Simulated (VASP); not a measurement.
Here is the system:

```
CELL_PARAMETERS angstrom
     11.39898     0.00000     0.00000
      0.00000     3.83529     0.00000
      0.00000     0.00000     4.72360
ATOMIC_POSITIONS crystal
  Ge 0.12910 0.25000 0.11900
  Ge 0.87090 0.75000 0.88100
  Ge 0.37090 0.75000 0.61900
  Ge 0.62910 0.25000 0.38100
  Se 0.84928 0.25000 0.51547
  Se 0.15072 0.75000 0.48453
  Se 0.65072 0.75000 0.01547
  Se 0.34928 0.25000 0.98453
```

Computed with HSE06 screened hybrid, VASP's PBE PAW potentials (set 64) (plane waves; VASP). Numerical set-up: 300 eV cut-off, 1×3×3 Γ-centred mesh, Gaussian smearing of 0.010 eV, potentials Ge_d Se.

At this cut-off the stress carries a Pulay error, which pulls relaxed volumes low.

**Question.** Give the stress tensor in GPa (positive for a compressed cell).

**Answer.** 
```
-2.13   0.00   0.00
 0.00  -0.67   0.00
 0.00   0.00  -3.42
```
The pressure is its mean diagonal, -2.08 GPa.

The structure comes from a computed database's GeSe entry; how it stands against other phases isn't given here. The cell was not relaxed at this level. The k-mesh is coarse (spacing up to 0.55 per Å, 2π included), so the numbers may not be converged in it.
